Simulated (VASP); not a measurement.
# Si: formation energy of a vacancy on the Si site, part 3 of 6

Aim: the formation energy and local structure of a vacancy on the Si site in Si.

VASP 6.6.1, plane waves and PAW; the level of theory is named at each step.

So far. Step 2 (Relaxing the host crystal): The run ended after 3 ionic steps, 0.000 eV below its first step, once forces and stress met EDIFFG = -0.02.

## 4. The supercell without the defect

Level of this step: PBEsol; plane waves and PAW (Si) (VASP).

System of this step: Si. The cell holds 216 atoms: 216 Si. Its edges and angles: a = 16.317 Å, b = 16.317 Å, c = 16.317 Å, α = 90.0°, β = 90.0°, γ = 90.0°. It derives from Si.

The same cell, mesh and cutoff without the defect give the energy to subtract and, in a gapped host, the band edges to count from, so that most errors cancel.

Input file INCAR:

```
SYSTEM = Si
PREC = Normal
ENCUT = 300
EDIFF = 1E-05
NELM = 120
ISMEAR = 0
SIGMA = 0.05
LREAL = Auto
ALGO = Fast
GGA = PS
NBANDS = 583
LORBIT = 11
LWAVE = .FALSE.
LCHARG = .FALSE.
```

Input file POSCAR:

```
Si
1.0
   16.3169580348      0.0000000000      0.0000000000
    0.0000000000     16.3169580348      0.0000000000
    0.0000000000      0.0000000000     16.3169580348
Si
216
Direct
    0.6666666667      0.0000000000      0.0000000000
    0.8333333333      0.1666666667      0.0000000000
    0.8333333333      0.0000000000      0.1666666667
    0.3333333333      0.0000000000      0.0000000000
    0.5000000000      0.1666666667      0.0000000000
    0.6666666667      0.3333333333      0.0000000000
    0.8333333333      0.5000000000      0.0000000000
    0.5000000000      0.0000000000      0.1666666667
    0.6666666667      0.1666666667      0.1666666667
    0.8333333333      0.3333333333      0.1666666667
    0.6666666667      0.0000000000      0.3333333333
    0.8333333333      0.1666666667      0.3333333333
    0.8333333333      0.0000000000      0.5000000000
    0.0000000000      0.0000000000      0.0000000000
    0.1666666667      0.1666666667      0.0000000000
    0.3333333333      0.3333333333      0.0000000000
    0.5000000000      0.5000000000      0.0000000000
    0.6666666667      0.6666666667      0.0000000000
    0.8333333333      0.8333333333      0.0000000000
    0.1666666667      0.0000000000      0.1666666667
    0.3333333333      0.1666666667      0.1666666667
    0.5000000000      0.3333333333      0.1666666667
    0.6666666667      0.5000000000      0.1666666667
    0.8333333333      0.6666666667      0.1666666667
    0.3333333333      0.0000000000      0.3333333333
    0.5000000000      0.1666666667      0.3333333333
    0.6666666667      0.3333333333      0.3333333333
    0.8333333333      0.5000000000      0.3333333333
    0.5000000000      0.0000000000      0.5000000000
    0.6666666667      0.1666666667      0.5000000000
[... 180 atom lines left out ...]
    0.0833333333      0.7500000000      0.7500000000
    0.2500000000      0.9166666667      0.7500000000
    0.0833333333      0.5833333333      0.9166666667
    0.2500000000      0.7500000000      0.9166666667
    0.4166666667      0.9166666667      0.9166666667
    0.0833333333      0.9166666667      0.9166666667
```

Input file KPOINTS:

```
Automatic mesh
0
Gamma
1 1 1
0 0 0
```

Potentials, in the order of the species: Si (PBE family, release 64).

Launch:

```sh
export OMP_NUM_THREADS=5
mpirun -np 1 vasp_gam
```

What it wrote:

```text
[banner, memory and clock lines left out]
running    1 mpi-ranks, on    1 nodes
 distrk:  each k-point on    1 cores,    1 groups
 distr:  one band on    1 cores,    1 groups
 Offloading initialized ...    1 GPUs detected
 POSCAR found type information on POSCAR Si
 POSCAR found :  1 types and     216 ions
 [... a notice as in an earlier step ...]

 LDA part: xc-table for (Slater+PW92), standard interpolation
 POSCAR, INCAR and KPOINTS ok, starting setup
 FFT: planning ... GRIDC
 FFT: planning ... GRID_SOFT
 FFT: planning ... GRID
 WAVECAR not read
 entering main loop
       N       E                     dE             d eps       ncg     rms          rms(c)
DAV:   1     0.311946691356E+04    0.31195E+04   -0.26866E+05  1166   0.840E+02
DAV:   2    -0.838821347722E+03   -0.39583E+04   -0.36799E+04  1500   0.179E+02
DAV:   3    -0.125099851516E+04   -0.41218E+03   -0.40472E+03  1444   0.526E+01
DAV:   4    -0.126179165979E+04   -0.10793E+02   -0.10715E+02  1412   0.103E+01
DAV:   5    -0.126207142125E+04   -0.27976E+00   -0.27922E+00  1412   0.163E+00    0.527E+01
RMM:   6    -0.124516413890E+04    0.16907E+02   -0.80325E+00  1181   0.228E+00    0.317E+01
RMM:   7    -0.123739006623E+04    0.77741E+01   -0.20963E+01  1297   0.369E+00    0.174E+00
RMM:   8    -0.123752248627E+04   -0.13242E+00   -0.19234E+00  1336   0.136E+00    0.936E-01
RMM:   9    -0.123758027587E+04   -0.57790E-01   -0.48698E-01  1399   0.634E-01    0.104E+00
RMM:  10    -0.123758688496E+04   -0.66091E-02   -0.78273E-02  1432   0.292E-01    0.945E-01
RMM:  11    -0.123758326777E+04    0.36172E-02   -0.38675E-02  1320   0.208E-01    0.241E+00
RMM:  12    -0.123758449470E+04   -0.12269E-02   -0.88234E-03  1376   0.108E-01    0.185E-01
RMM:  13    -0.123758478232E+04   -0.28762E-03   -0.18254E-03  1397   0.423E-02    0.376E-01
RMM:  14    -0.123758479663E+04   -0.14305E-04   -0.23758E-04  1423   0.167E-02    0.356E-01
RMM:  15    -0.123758481020E+04   -0.13570E-04   -0.10638E-04  1272   0.911E-03    0.193E-01
RMM:  16    -0.123758486006E+04   -0.49866E-04   -0.39013E-05  1102   0.762E-03    0.383E-02
RMM:  17    -0.123758485825E+04    0.18166E-05   -0.64638E-06   931   0.301E-03
   1 F= -.12375849E+04 E0= -.12375849E+04  d E =-.305621E-14
```

Elapsed: 38 s, on 1 × NVIDIA H100 80GB HBM3, 81559 MiB with 1 MPI rank of AMD EPYC 7R13 (Zen 3), card shared with another run, shared host; peak memory 2.2 GiB.

Parts of OUTCAR (step 4):

```text
  LATTYP: Found a simple cubic cell.
 ALAT       =    16.3169580348

 Found      1 irreducible k-points:

   k-points           NKPTS =      1   k-points in BZ     NKDIM =      1   number of bands    NBANDS=    583

   dimension x,y,z NGX =    70 NGY =   70 NGZ =   70
   dimension x,y,z NGXF=   140 NGYF=  140 NGZF=  140

   ENCUT  =  300.0 eV  22.05 Ry    4.70 a.u.  23.04 23.04 23.04*2*pi/ulx,y,z

   NELECT =     864.0000    total number of electrons

 E-fermi :   6.0339

 k-point     1 :       0.0000    0.0000    0.0000
  band No.  band energies     occupation
    ...
    428       5.1916      2.00000
    429       5.1916      2.00000
    430       5.7558      2.00000
    431       5.7558      2.00000
    432       5.7558      2.00000
    433       6.3511      0.00000
    434       6.3511      0.00000
    435       6.3511      0.00000
    436       6.3511      0.00000
    437       6.3511      0.00000
    ...

  Total       -3.9779293     -3.9779293     -3.9779293      0.0000000      0.0000000     -0.0000000
  in kB       -1.4670674     -1.4670674     -1.4670674      0.0000000      0.0000000     -0.0000000
  external PRESSURE =      -1.4670674 kB  Pullay stress =       0.0000000 kB

  energy-cutoff  :      300.00
  volume of cell :     4344.28
      direct lattice vectors                 reciprocal lattice vectors
    16.316958035  0.000000000  0.000000000     0.061285933  0.000000000  0.000000000
     0.000000000 16.316958035  0.000000000     0.000000000  0.061285933  0.000000000
     0.000000000  0.000000000 16.316958035     0.000000000  0.000000000  0.061285933

 POSITION                                       TOTAL-FORCE (eV/Angst)
 -----------------------------------------------------------------------------------
     10.87797      0.00000      0.00000        -0.000000      0.000000      0.000000
     13.59747      2.71949      0.00000        -0.000000     -0.000000     -0.000000
     13.59747      0.00000      2.71949        -0.000000      0.000000      0.000000
      5.43899      0.00000      0.00000         0.000000      0.000000     -0.000000
      8.15848      2.71949      0.00000         0.000000      0.000000     -0.000000
     10.87797      5.43899      0.00000         0.000000     -0.000000      0.000000
     13.59747      8.15848      0.00000        -0.000000     -0.000000      0.000000
      8.15848      0.00000      2.71949        -0.000000     -0.000000     -0.000000
     10.87797      2.71949      2.71949         0.000000     -0.000000      0.000000
     13.59747      5.43899      2.71949         0.000000     -0.000000      0.000000
     10.87797      0.00000      5.43899        -0.000000     -0.000000      0.000000
     13.59747      2.71949      5.43899        -0.000000     -0.000000      0.000000
     13.59747      0.00000      8.15848        -0.000000     -0.000000      0.000000
      0.00000      0.00000      0.00000         0.000000      0.000000     -0.000000
      2.71949      2.71949      0.00000        -0.000000      0.000000      0.000000
      5.43899      5.43899      0.00000         0.000000      0.000000      0.000000
      8.15848      8.15848      0.00000         0.000000      0.000000      0.000000
     10.87797     10.87797      0.00000         0.000000      0.000000     -0.000000
     13.59747     13.59747      0.00000         0.000000      0.000000      0.000000
      2.71949      0.00000      2.71949         0.000000      0.000000      0.000000
      5.43899      2.71949      2.71949        -0.000000      0.000000     -0.000000
      8.15848      5.43899      2.71949        -0.000000      0.000000      0.000000
     10.87797      8.15848      2.71949        -0.000000     -0.000000     -0.000000
     13.59747     10.87797      2.71949        -0.000000      0.000000     -0.000000
      5.43899      0.00000      5.43899         0.000000      0.000000      0.000000
      8.15848      2.71949      5.43899        -0.000000     -0.000000      0.000000
     10.87797      5.43899      5.43899         0.000000      0.000000      0.000000
     13.59747      8.15848      5.43899        -0.000000      0.000000      0.000000
      8.15848      0.00000      8.15848        -0.000000      0.000000     -0.000000
     10.87797      2.71949      8.15848         0.000000      0.000000     -0.000000
     13.59747      5.43899      8.15848         0.000000      0.000000      0.000000
     10.87797      0.00000     10.87797        -0.000000      0.000000      0.000000
     13.59747      2.71949     10.87797        -0.000000      0.000000     -0.000000
     13.59747      0.00000     13.59747        -0.000000      0.000000      0.000000
      0.00000      5.43899      0.00000         0.000000     -0.000000     -0.000000
      2.71949      8.15848      0.00000         0.000000     -0.000000     -0.000000
      5.43899     10.87797      0.00000         0.000000      0.000000      0.000000
      8.15848     13.59747      0.00000         0.000000     -0.000000      0.000000
[...]
-----------------------------------------------------------------------------------
    total drift:                               -0.000000      0.000000     -0.000000

  FREE ENERGIE OF THE ION-ELECTRON SYSTEM (eV)
  ---------------------------------------------------
  free  energy   TOTEN  =     -1237.5848582455 eV

  energy  without entropy=    -1237.5848582455  energy(sigma->0) =    -1237.58485825

 total charge
# of ion       s       p       d       tot
------------------------------------------
    1        0.750   0.943   0.000   1.693
    2        0.750   0.943   0.000   1.693
    3        0.750   0.943   0.000   1.693
    4        0.750   0.943   0.000   1.693
    5        0.750   0.943   0.000   1.693
    6        0.750   0.943   0.000   1.693
    7        0.750   0.943   0.000   1.693
    8        0.750   0.943   0.000   1.693
    9        0.750   0.943   0.000   1.693
   10        0.750   0.943   0.000   1.693
   11        0.750   0.943   0.000   1.693
   12        0.750   0.943   0.000   1.693
   13        0.750   0.943   0.000   1.693
   14        0.750   0.943   0.000   1.693
   15        0.750   0.943   0.000   1.693
   16        0.750   0.943   0.000   1.693
   17        0.750   0.943   0.000   1.693
   18        0.750   0.943   0.000   1.693
   19        0.750   0.943   0.000   1.693
   20        0.750   0.943   0.000   1.693
   21        0.750   0.943   0.000   1.693
   22        0.750   0.943   0.000   1.693
   23        0.750   0.943   0.000   1.693
   24        0.750   0.943   0.000   1.693
   25        0.750   0.943   0.000   1.693
   26        0.750   0.943   0.000   1.693
   27        0.750   0.943   0.000   1.693
   28        0.750   0.943   0.000   1.693
   29        0.750   0.943   0.000   1.693
   30        0.750   0.943   0.000   1.693
   31        0.750   0.943   0.000   1.693
   32        0.750   0.943   0.000   1.693
   33        0.750   0.943   0.000   1.693
   34        0.750   0.943   0.000   1.693
   35        0.750   0.943   0.000   1.693
   36        0.750   0.943   0.000   1.693
   37        0.750   0.943   0.000   1.693
[...]
--------------------------------------------------
tot        161.998 203.618   0.000 365.616

[... 2 parts as in an earlier step ...]

[... 3 further parts left out ...]
```

Numbers from this step:

```yaml
electronic_cycles: 17
electrons: 864
free_energy_toten: -1237.5849 eV
fermi_energy: 6.034 eV
gap_on_the_k_mesh: 0.5953 eV
```

No direct gap is given, since this cell folds other wave vectors onto the zone centre.

The perfect cell has a gap of 0.60 eV on this mesh, with its valence-band top at 5.756 eV, and charged states follow.

[end of part 3 of 6]

[Lines on the potential files, build, host, timing and source positions are cut from VASP's logs without a mark.]

[Logs are printed without paths, hosts, clocks, repeated set-up lines and the standing remarks that a program may print on its own settings, such as how far it seeks lower states.]

[Hosts, paths, dates, database ids (printed as entryN), source tags and the programs' standing remarks are cut or masked in the printed files.]

[In band tables of VASP the shares of atoms and orbitals are scaled to a sum of 1 inside the atoms' spheres.]

[Runs that stopped without an error message from VASP are left out.]
